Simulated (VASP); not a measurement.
A convergence study with VASP on Sn (diamond): a few settings are varied, all else stays as given below, so the limit is that of these other settings. The cell's lengths are 1 % over those of the tabulated start and one atom is moved, so it is off equilibrium.

```
Sn
1.0
    0.00000     3.27694     3.27694
    3.27694     0.00000     3.27694
    3.27694     3.27694     0.00000
Sn
2
Direct
  0.00000   0.00000   0.00000
  0.24075   0.25925   0.25925
```

Calculation: PBEsol GGA, VASP's PBE PAW potentials (set 64) (plane waves; VASP 6.6.1). The last row used: ADDGRID = .TRUE., 500 eV cut-off, 8×8×8 Γ-centred mesh, Gaussian smearing of 0.050 eV, potentials Sn_d.

```json
[
 {"setting": "ADDGRID = unset, ENCUT = 200, PREC = Low", "E (eV/atom)": "-4.1117", "pressure (GPa)": "-14.89", "largest force (eV/Å)": "0.379", "plane waves": "464"},
 {"setting": "ADDGRID = unset, ENCUT = 200, PREC = Normal", "E (eV/atom)": "-4.1120", "pressure (GPa)": "-14.83", "largest force (eV/Å)": "0.410", "plane waves": "464"},
 {"setting": "ADDGRID = .TRUE., ENCUT = 200, PREC = Normal", "E (eV/atom)": "-4.1118", "pressure (GPa)": "-14.84", "largest force (eV/Å)": "0.404", "plane waves": "464"},
 {"setting": "ADDGRID = .TRUE., ENCUT = 200, PREC = Accurate", "E (eV/atom)": "-4.1114", "pressure (GPa)": "-14.74", "largest force (eV/Å)": "0.405", "plane waves": "464"},
 {"setting": "ADDGRID = unset, ENCUT = 300, PREC = Low", "E (eV/atom)": "-4.2215", "pressure (GPa)": "-0.59", "largest force (eV/Å)": "0.366", "plane waves": "869"},
 {"setting": "ADDGRID = unset, ENCUT = 300, PREC = Normal", "E (eV/atom)": "-4.2218", "pressure (GPa)": "-0.54", "largest force (eV/Å)": "0.392", "plane waves": "869"},
 {"setting": "ADDGRID = .TRUE., ENCUT = 300, PREC = Normal", "E (eV/atom)": "-4.2217", "pressure (GPa)": "-0.54", "largest force (eV/Å)": "0.391", "plane waves": "869"},
 {"setting": "ADDGRID = .TRUE., ENCUT = 300, PREC = Accurate", "E (eV/atom)": "-4.2216", "pressure (GPa)": "-0.54", "largest force (eV/Å)": "0.391", "plane waves": "869"},
 {"setting": "ADDGRID = unset, ENCUT = 400, PREC = Low", "E (eV/atom)": "-4.2214", "pressure (GPa)": "-0.27", "largest force (eV/Å)": "0.366", "plane waves": "1303"},
 {"setting": "ADDGRID = unset, ENCUT = 400, PREC = Normal", "E (eV/atom)": "-4.2215", "pressure (GPa)": "-0.23", "largest force (eV/Å)": "0.391", "plane waves": "1303"},
 {"setting": "ADDGRID = .TRUE., ENCUT = 400, PREC = Normal", "E (eV/atom)": "-4.2215", "pressure (GPa)": "-0.23", "largest force (eV/Å)": "0.391", "plane waves": "1303"},
 {"setting": "ADDGRID = .TRUE., ENCUT = 400, PREC = Accurate", "E (eV/atom)": "-4.2215", "pressure (GPa)": "-0.23", "largest force (eV/Å)": "0.391", "plane waves": "1303"},
 {"setting": "ADDGRID = unset, ENCUT = 500, PREC = Low", "E (eV/atom)": "-4.2221", "pressure (GPa)": "-0.24", "largest force (eV/Å)": "0.387", "plane waves": "1812"},
 {"setting": "ADDGRID = unset, ENCUT = 500, PREC = Normal", "E (eV/atom)": "-4.2216", "pressure (GPa)": "-0.22", "largest force (eV/Å)": "0.391", "plane waves": "1812"},
 {"setting": "ADDGRID = .TRUE., ENCUT = 500, PREC = Normal", "E (eV/atom)": "-4.2216", "pressure (GPa)": "-0.22", "largest force (eV/Å)": "0.391", "plane waves": "1812"},
 {"setting": "ADDGRID = .TRUE., ENCUT = 500, PREC = Accurate", "E (eV/atom)": "-4.2216", "pressure (GPa)": "-0.22", "largest force (eV/Å)": "0.391", "plane waves": "1812"}
]
```

Left out are rungs that failed or repeat a setting and relaxations that didn't move; long series are thinned to 24 rows.

The compound is Sn in the diamond structure, grey tin, stable below 13 °C. The cell was not relaxed at this level, it is distorted from the ideal structure.
